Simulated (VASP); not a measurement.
# A VASP study of TlNi2S2 (LDA + U): structure first, properties next

Wanted: the relaxed cell of TlNi2S2 and its properties. The steps: magnetic order: ferromagnetic, magnetic order: antiferromagnetic within the cell, magnetic order: antiferromagnetic, q = (0, 0, 1/2), magnetic order: antiferromagnetic, q = (1/2, 1/2, 1/2), magnetic order: antiferromagnetic, q = (1/2, 0, 0), the orders side by side, full relaxation (LDA + U), second relaxation, density, ELF and potential (LDA + U), band structure (LDA + U), density of states (LDA + U), zone-centre phonons (LDA + U) and field gradients at the nuclei (LDA + U). The start is a cell from a database of measured crystal structures.

Program: VASP 6.6.1. Level of theory: LDA, DFT+U (Ni d 5 eV), spin-polarised from a ferromagnetic start; plane waves and PAW (Tl_d, Ni, S), in the first sound run; inputs show where later runs differ. Results are calculated unless marked as measured.

## 1. The starting structure

The structure is tetragonal, space group I4/mmm (No. 139). Conventional cell: a = 3.792 Å, b = 3.792 Å, c = 12.770 Å, α = 90.00°, β = 90.00°, γ = 90.00°. Nearest to Tl lie 8 S at 3.22 Å. Nearest to Ni lie 4 S at 2.36 Å. Nearest to S lie 4 Ni at 2.36 Å and 4 Tl at 3.22 Å. Farther neighbours and most contacts between anions are not listed.

As a file:

```xyz
5
Lattice="0.0000 -3.7920 0.0000 -3.7920 0.0000 0.0000 1.8960 -1.8960 -6.3850" Properties=species:S:1:pos:R:3 pbc="T T T"
Tl    0.0000    0.0000    0.0000
Ni   -1.8960   -3.7920   -3.1925
Ni    0.0000   -1.8960   -3.1925
S    -1.8960   -1.8960   -1.7878
S     0.0000   -3.7920   -4.5972
```

## 2. Magnetic order: ferromagnetic

The properties of a magnet depend on its order, so a few collinear patterns are compared first on the cell as listed, beginning with all moments parallel. LDA, the lowest rung, knows the local density alone. A Hubbard U penalises fractional filling of the localised shell, which semilocal functionals favour.

Contents of INCAR:

```
SYSTEM = TlNi2S2
PREC = Accurate
ENCUT = 400
EDIFF = 1E-06
NELM = 100
ISMEAR = 0
SIGMA = 0.05
LREAL = .FALSE.
ALGO = Normal
GGA = CA
NBANDS = 33
ISPIN = 2
MAGMOM = 0 1 1 0 0
LDAU = .TRUE.
LDAUTYPE = 2
LDAUL = -1 2 -1
LDAUU = 0 5 0
LDAUJ = 0 0 0
LDAUPRINT = 1
LASPH = .TRUE.
LMAXMIX = 4
LORBIT = 11
LWAVE = .FALSE.
LCHARG = .FALSE.
KPAR = 8
ISIF = 2
```

Contents of POSCAR:

```
TlNi2S2
1.0
    0.0000000000     -3.7920000000      0.0000000000
   -3.7920000000      0.0000000000      0.0000000000
    1.8960000000     -1.8960000000     -6.3850000000
Tl Ni S
1 2 2
Direct
    0.0000000000      0.0000000000      0.0000000000
    0.7500000000      0.7500000000      0.5000000000
    0.2500000000      0.2500000000      0.5000000000
    0.3600000000      0.6400000000      0.2800000000
    0.6400000000      0.3600000000      0.7200000000
```

Contents of KPOINTS:

```
Automatic mesh
0
Gamma
6 6 6
0 0 0
```

PAW data sets: Tl_d, Ni and S (LDA family, release 64).

The run is started by

```sh
mpirun -np 8 vasp_std
```

The log of the run:

```text
[banner, memory and clock lines left out]
running    8 mpi-ranks, on    1 nodes
 distrk:  each k-point on    1 cores,    8 groups
 distr:  one band on    1 cores,    1 groups

 POSCAR found type information on POSCAR TlNiS
 POSCAR found :  3 types and       5 ions
|                                                                             |
|           W    W    AA    RRRRR   N    N  II  N    N   GGGG   !!!           |
|           W    W   A  A   R    R  NN   N  II  NN   N  G    G  !!!           |
|           W    W  A    A  R    R  N N  N  II  N N  N  G       !!!           |
|           W WW W  AAAAAA  RRRRR   N  N N  II  N  N N  G  GGG   !            |
|           WW  WW  A    A  R   R   N   NN  II  N   NN  G    G                |
|           W    W  A    A  R    R  N    N  II  N    N   GGGG   !!!           |
|                                                                             |
|     For optimal performance we recommend to set                             |
|       NCORE = 2 up to number-of-cores-per-socket                            |
|     NCORE specifies how many cores store one orbital (NPAR=cpu/NCORE).      |
|     This setting can greatly improve the performance of VASP for DFT.       |
|     The default, NCORE=1 might be grossly inefficient on modern             |
|     multi-core architectures or massively parallel machines. Do your        |
|     Unfortunately you need to use the default for GW and RPA                |
|     calculations (for HF NCORE is supported but not extensively tested      |
|     yet).                                                                   |
|                                                                             |

 LDA part: xc-table for (Slater(with rela. corr.)+CA(PZ))
 , standard interpolation
 POSCAR, INCAR and KPOINTS ok, starting setup
 FFT: planning ... GRIDC
 FFT: planning ... GRID_SOFT
 FFT: planning ... GRID
 WAVECAR not read
 entering main loop
       N       E                     dE             d eps       ncg     rms          rms(c)
DAV:   1     0.290535939391E+03    0.29054E+03   -0.17316E+04  3960   0.119E+03
DAV:   2     0.362375492096E+01   -0.28691E+03   -0.27109E+03  4127   0.297E+02
DAV:   3    -0.209778045518E+02   -0.24602E+02   -0.23885E+02  4691   0.979E+01
DAV:   4    -0.216500301365E+02   -0.67223E+00   -0.67015E+00  4422   0.159E+01
DAV:   5    -0.216667283538E+02   -0.16698E-01   -0.16695E-01  4789   0.265E+00    0.159E+01
DAV:   6    -0.219900241484E+02   -0.32330E+00   -0.11234E+01  4748   0.557E+01    0.175E+01
DAV:   7    -0.206315565538E+02    0.13585E+01   -0.58900E+00  4740   0.426E+01    0.627E+00
DAV:   8    -0.207661070758E+02   -0.13455E+00   -0.99082E-01  5163   0.613E+00    0.346E+00
DAV:   9    -0.207896816804E+02   -0.23575E-01   -0.19450E-01  5582   0.475E+00    0.150E+00
DAV:  10    -0.208354931766E+02   -0.45811E-01   -0.16049E-01  6266   0.349E+00    0.945E-01
DAV:  11    -0.208812853788E+02   -0.45792E-01   -0.19212E-01  5550   0.252E+00    0.691E-01
DAV:  12    -0.209028803890E+02   -0.21595E-01   -0.53706E-02  5243   0.136E+00    0.475E-01
DAV:  13    -0.209106287013E+02   -0.77483E-02   -0.20490E-02  5274   0.855E-01    0.272E-01
DAV:  14    -0.209141832354E+02   -0.35545E-02   -0.19041E-02  5713   0.753E-01    0.172E-01
DAV:  15    -0.209147870826E+02   -0.60385E-03   -0.44487E-03  5410   0.355E-01    0.637E-02
DAV:  16    -0.209148359385E+02   -0.48856E-04   -0.60410E-04  4982   0.186E-01    0.325E-02
DAV:  17    -0.209148522134E+02   -0.16275E-04   -0.72009E-05  5275   0.675E-02    0.156E-02
DAV:  18    -0.209148595798E+02   -0.73663E-05   -0.56088E-05  5475   0.368E-02    0.892E-03
DAV:  19    -0.209148605243E+02   -0.94454E-06   -0.24901E-06  3166   0.130E-02
   1 F= -.20914861E+02 E0= -.20912999E+02  d E =-.372237E-02  mag=     2.0060
```

Elapsed: 31 s, on 8 MPI ranks of AMD EPYC 7R43, shared host; peak memory 1.9 GiB; 3.9 min of CPU time.

The logs omit lines about the potential files and the build; timing stands in the text.

OUTCAR, selected parts (step 2):

```text
ion  position               nearest neighbor table
   1  0.000  0.000  0.000-   5 3.22   5 3.22   4 3.22   4 3.22   5 3.22   5 3.22   4 3.22   4 3.22

  LATTYP: Found a body centered tetragonal cell.
 ALAT       =     3.7920000000
 C/A-ratio  =     3.3676160338

 Subroutine GETGRP returns: Found 16 space group operations
 (whereof 16 operations were pure point group operations)

The static configuration has the point symmetry D_4h.

 Found     30 irreducible k-points:

   k-points           NKPTS =     30   k-points in BZ     NKDIM =     30   number of bands    NBANDS=     33

   dimension x,y,z NGX =    28 NGY =   28 NGZ =   48
   dimension x,y,z NGXF=    56 NGYF=   56 NGZF=   96

   ENCUT  =  400.0 eV  29.40 Ry    5.42 a.u.   6.18  6.18 11.29*2*pi/ulx,y,z

   NELECT =      45.0000    total number of electrons

 k-points in reciprocal lattice and weights: Automatic mesh
   0.00000000  0.00000000  0.00000000       0.005
   0.16666667  0.00000000  0.00000000       0.037
   0.33333333  0.00000000 -0.00000000       0.037
   0.50000000  0.00000000 -0.00000000       0.019
   0.16666667  0.16666667  0.00000000       0.019
   0.33333333  0.16666667 -0.00000000       0.074
   0.50000000  0.16666667 -0.00000000       0.074
  -0.33333333  0.16666667  0.00000000       0.074
  -0.16666667  0.16666667  0.00000000       0.037
[...]
-0.16666667  0.16666667  0.33333333       0.019
   0.00000000  0.00000000  0.50000000       0.005

atom =   2  type =  2  l = 2

 onsite density matrix

spin component  1

  0.9582  0.0000  0.0000 -0.0000  0.0000
  0.0000  0.9235  0.0000 -0.0000 -0.0000
  0.0000  0.0000  0.9481 -0.0000  0.0000
 -0.0000 -0.0000 -0.0000  0.9235  0.0000
  0.0000 -0.0000  0.0000  0.0000  0.9578

spin component  2

  0.3026 -0.0000  0.0000  0.0000 -0.0000
 -0.0000  0.8677  0.0000 -0.0000  0.0000
  0.0000  0.0000  0.8862  0.0000  0.0000
  0.0000 -0.0000  0.0000  0.8677 -0.0000
 -0.0000  0.0000  0.0000 -0.0000  0.9213

 occupancies and eigenvectors

  o =  0.3026  v =  0.0000  0.0000  0.0000  0.0000  0.0000  1.0000  0.0000  0.0000  0.0000  0.0000      0.0000  0.0000  0.0000  0.0000  0.0000  0.0000  0.0000  0.0000  0.0000  0.0000
  o =  0.8677  v =  0.0000  0.0000  0.0000  0.0000  0.0000  0.0000 -0.2510  0.0000 -0.9680 -0.0000      0.0000  0.0000  0.0000  0.0000  0.0000  0.0000  0.0000  0.0000  0.0000  0.0000
  o =  0.8677  v =  0.0000  0.0000  0.0000  0.0000  0.0000  0.0000 -0.9680 -0.0000  0.2510 -0.0000      0.0000  0.0000  0.0000  0.0000  0.0000  0.0000  0.0000  0.0000  0.0000  0.0000
  o =  0.8862  v =  0.0000  0.0000  0.0000  0.0000  0.0000  0.0000 -0.0000  1.0000  0.0000 -0.0000      0.0000  0.0000  0.0000  0.0000  0.0000  0.0000  0.0000  0.0000  0.0000  0.0000
  o =  0.9213  v =  0.0000  0.0000  0.0000  0.0000  0.0000  0.0000 -0.0000  0.0000  0.0000  1.0000      0.0000  0.0000  0.0000  0.0000  0.0000  0.0000  0.0000  0.0000  0.0000  0.0000
  o =  0.9235  v =  0.0000 -0.1582  0.0000 -0.9874 -0.0000  0.0000  0.0000  0.0000  0.0000  0.0000      0.0000  0.0000  0.0000  0.0000  0.0000  0.0000  0.0000  0.0000  0.0000  0.0000
  o =  0.9235  v =  0.0000 -0.9874  0.0000  0.1582  0.0000  0.0000  0.0000  0.0000  0.0000  0.0000      0.0000  0.0000  0.0000  0.0000  0.0000  0.0000  0.0000  0.0000  0.0000  0.0000
  o =  0.9481  v =  0.0000 -0.0000 -1.0000 -0.0000 -0.0000  0.0000  0.0000  0.0000  0.0000  0.0000      0.0000  0.0000  0.0000  0.0000  0.0000  0.0000  0.0000  0.0000  0.0000  0.0000
  o =  0.9578  v =  0.0000  0.0000 -0.0000 -0.0000  1.0000  0.0000  0.0000  0.0000  0.0000  0.0000      0.0000  0.0000  0.0000  0.0000  0.0000  0.0000  0.0000  0.0000  0.0000  0.0000
  o =  0.9582  v =  1.0000  0.0000  0.0000  0.0000  0.0000  0.0000  0.0000  0.0000  0.0000  0.0000      0.0000  0.0000  0.0000  0.0000  0.0000  0.0000  0.0000  0.0000  0.0000  0.0000

atom =   3  type =  2  l = 2

 onsite density matrix

spin component  1

spin component  2

  0.3026  0.0000  0.0000 -0.0000  0.0000
  0.0000  0.8677 -0.0000 -0.0000  0.0000
  0.0000 -0.0000  0.8862  0.0000  0.0000
 -0.0000 -0.0000  0.0000  0.8677 -0.0000
  0.0000  0.0000  0.0000 -0.0000  0.9213

 occupancies and eigenvectors

  o =  0.3026  v =  0.0000  0.0000  0.0000  0.0000  0.0000  1.0000  0.0000  0.0000  0.0000  0.0000      0.0000  0.0000  0.0000  0.0000  0.0000  0.0000  0.0000  0.0000  0.0000  0.0000
  o =  0.8677  v =  0.0000  0.0000  0.0000  0.0000  0.0000  0.0000 -0.7169  0.0000 -0.6972  0.0000      0.0000  0.0000  0.0000  0.0000  0.0000  0.0000  0.0000  0.0000  0.0000  0.0000
  o =  0.8677  v =  0.0000  0.0000  0.0000  0.0000  0.0000  0.0000 -0.6972 -0.0000  0.7169  0.0000      0.0000  0.0000  0.0000  0.0000  0.0000  0.0000  0.0000  0.0000  0.0000  0.0000
  o =  0.8862  v =  0.0000  0.0000  0.0000  0.0000  0.0000  0.0000 -0.0000 -1.0000 -0.0000 -0.0000      0.0000  0.0000  0.0000  0.0000  0.0000  0.0000  0.0000  0.0000  0.0000  0.0000
  o =  0.9213  v =  0.0000  0.0000  0.0000  0.0000  0.0000  0.0000  0.0000 -0.0000 -0.0000  1.0000      0.0000  0.0000  0.0000  0.0000  0.0000  0.0000  0.0000  0.0000  0.0000  0.0000
  o =  0.9235  v =  0.0000  0.0437 -0.0000 -0.9990  0.0000  0.0000  0.0000  0.0000  0.0000  0.0000      0.0000  0.0000  0.0000  0.0000  0.0000  0.0000  0.0000  0.0000  0.0000  0.0000
  o =  0.9235  v =  0.0000 -0.9990 -0.0000 -0.0437  0.0000  0.0000  0.0000  0.0000  0.0000  0.0000      0.0000  0.0000  0.0000  0.0000  0.0000  0.0000  0.0000  0.0000  0.0000  0.0000
  o =  0.9481  v =  0.0000 -0.0000  1.0000 -0.0000 -0.0000  0.0000  0.0000  0.0000  0.0000  0.0000      0.0000  0.0000  0.0000  0.0000  0.0000  0.0000  0.0000  0.0000  0.0000  0.0000
  o =  0.9578  v =  0.0000 -0.0000 -0.0000 -0.0000 -1.0000  0.0000  0.0000  0.0000  0.0000  0.0000      0.0000  0.0000  0.0000  0.0000  0.0000  0.0000  0.0000  0.0000  0.0000  0.0000
  o =  0.9582  v =  1.0000  0.0000  0.0000  0.0000  0.0000  0.0000  0.0000  0.0000  0.0000  0.0000      0.0000  0.0000  0.0000  0.0000  0.0000  0.0000  0.0000  0.0000  0.0000  0.0000

 average (electrostatic) potential at core
       1 -83.1973       2 -84.1657       3 -84.1657       4 -86.3084       5 -86.3084

 E-fermi :   5.7670

 spin component 1
 k-point     1 :       0.0000    0.0000    0.0000
  band No.  band energies     occupation
    ...
     20       4.3355      1.00000
     21       4.3355      1.00000
     22       5.6779      0.99413
     23       5.7121      0.93990
     24       5.7121      0.93990
     25       8.0025      0.00000
     26      10.8097      0.00000
     27      10.8185      0.00000
     28      11.2931      0.00000
     29      11.8762      0.00000
    ...

 k-point     2 :       0.1667    0.0000    0.0000
  band No.  band energies     occupation
    ...
     18       3.1986      1.00000
     19       3.4093      1.00000
     20       3.7619      1.00000
     21       4.5409      1.00000
     22       5.6154      0.99999
     23       5.7824      0.33162
     24       5.9260      0.00000
     25       8.5188      0.00000
     26       9.4508      0.00000
     27      11.3912      0.00000
    ...

 k-point     3 :       0.3333    0.0000   -0.0000
  band No.  band energies     occupation
    ...
     18       2.9024      1.00000
     19       3.1598      1.00000
     20       3.2936      1.00000
     21       4.9979      1.00000
     22       5.2357      1.00000
     23       5.8008      0.16983
     24       5.8532      0.00739
     25       8.1338      0.00000
     26       9.3864      0.00000
     27      11.3457      0.00000
    ...

 k-point     4 :       0.5000    0.0000   -0.0000
  band No.  band energies     occupation
    ...
     19       3.0325      1.00000
     20       3.3132      1.00000
     21       4.5812      1.00000
     22       5.4737      1.00000
     23       5.5262      1.00000
     24       5.8030      0.15473
     25       7.9046      0.00000
     26      10.5090      0.00000
     27      10.7917      0.00000
     28      11.2502      0.00000
    ...

 k-point     5 :       0.1667    0.1667    0.0000
  band No.  band energies     occupation
    ...
     19       3.2780      1.00000
     20       3.5884      1.00000
     21       4.2233      1.00000
     22       4.9608      1.00000
     23       5.6398      0.99984
     24       6.3250      0.00000
     25       9.3784      0.00000
     26       9.4375      0.00000
     27      10.5156      0.00000
     28      11.7097      0.00000
    ...

 k-point     6 :       0.3333    0.1667   -0.0000
  band No.  band energies     occupation
    ...
     20       3.2612      1.00000
     21       4.4241      1.00000
     22       4.7637      1.00000
     23       5.3113      1.00000
     24       5.7445      0.73850
     25       8.7358      0.00000
     26       9.8233      0.00000
     27      10.4546      0.00000
     28      11.4258      0.00000
     29      11.6368      0.00000
    ...

  Total       -6.3092002     -6.3092002     -5.9450386      0.0000000     -0.0000000      0.0000000
  in kB     -110.1000036   -110.1000036   -103.7451261      0.0000000     -0.0000000      0.0000000
  external PRESSURE =    -107.9817111 kB  Pullay stress =       0.0000000 kB

  energy-cutoff  :      400.00
  volume of cell :       91.81
      direct lattice vectors                 reciprocal lattice vectors
     0.000000000 -3.792000000  0.000000000     0.000000000 -0.263713080  0.078308536
    -3.792000000  0.000000000  0.000000000    -0.263713080  0.000000000 -0.078308536
     1.896000000 -1.896000000 -6.385000000     0.000000000  0.000000000 -0.156617071

 POSITION                                       TOTAL-FORCE (eV/Angst)
 -----------------------------------------------------------------------------------
      0.00000      0.00000      0.00000        -0.000000     -0.000000      0.000000
     -1.89600     -3.79200     -3.19250         0.000000      0.000000      0.000000
      0.00000     -1.89600     -3.19250         0.000000      0.000000      0.000000
     -1.89600     -1.89600     -1.78780        -0.000000     -0.000000     -1.906809
      0.00000     -3.79200     -4.59720        -0.000000     -0.000000      1.906809
 -----------------------------------------------------------------------------------
    total drift:                               -0.000000     -0.000000     -0.000000

  FREE ENERGIE OF THE ION-ELECTRON SYSTEM (eV)
  ---------------------------------------------------
  free  energy   TOTEN  =       -20.9148605243 eV

  energy  without entropy=      -20.9111381555  energy(sigma->0) =      -20.91299934

 total charge
# of ion       s       p       d       tot
------------------------------------------
    1        1.269   0.194   9.663  11.126
    2        0.376   0.418   8.527   9.320
    3        0.376   0.418   8.527   9.320
    4        1.344   2.271   0.000   3.615
    5        1.344   2.271   0.000   3.615
--------------------------------------------------
tot          4.709   5.572  26.716  36.997

 magnetization (x)
# of ion       s       p       d       tot
------------------------------------------
    1        0.004   0.007   0.002   0.014
    2       -0.001  -0.004   0.866   0.861
    3       -0.001  -0.004   0.866   0.861
    4        0.004   0.102   0.000   0.106
    5        0.004   0.102   0.000   0.106
--------------------------------------------------
tot          0.010   0.204   1.734   1.949

[... 6 further parts left out ...]
```

The k-mesh is coarse for a metal. At this level the cell is under a tension of 10.8 GPa, so at these settings it is away from equilibrium.

Numbers from this step:

| Property | Result |
| --- | --- |
| SCF cycles | 19 |
| electrons | 45 |
| bands | 33 |
| irreducible k-points | 30 |
| symmetry operations | 16 |
| free energy (TOTEN) | -20.91 eV |
| energy at zero smearing | -20.91 eV |
| Fermi energy | 5.767 eV |
| pressure | -10.80 GPa |
| moment of the cell, from the last line of the log | 2.006 μB |
| metallic | yes |

Spin moment in the PAW sphere by atom:

| atom | spin moment in the PAW sphere (μB) |
| --- | --- |
| Tl1 | 0.014 |
| Ni2 | 0.861 |
| Ni3 | 0.861 |
| S4 | 0.106 |
| S5 | 0.106 |

Force by atom:

| atom | x (eV/Å) | y (eV/Å) | z (eV/Å) | size |
| --- | --- | --- | --- | --- |
| Tl1 | 0.00 | 0.00 | 0.00 | 0.00 |
| Ni2 | 0.00 | 0.00 | 0.00 | 0.00 |
| Ni3 | 0.00 | 0.00 | 0.00 | 0.00 |
| S4 | 0.00 | 0.00 | -1.91 | 1.91 |
| S5 | 0.00 | 0.00 | 1.91 | 1.91 |

The run ends ferromagnetic with a largest moment of 0.86 μB, and the mesh shows no gap.

[end of part 1 of 13]

[Lines on the potential files, build, host, timing and source positions are cut from VASP's logs without a mark.]

[Logs are printed without paths, hosts, clocks, repeated set-up lines and the standing remarks that a program may print on its own settings, such as how far it seeks lower states.]

[Hosts, paths, dates, database ids (printed as entryN), source tags and the programs' standing remarks are cut or masked in the printed files.]

[A measured line is paired with the nearest computed mode of its activity, which favours agreement.]

[In band tables of VASP the shares of atoms and orbitals are scaled to a sum of 1 inside the atoms' spheres.]
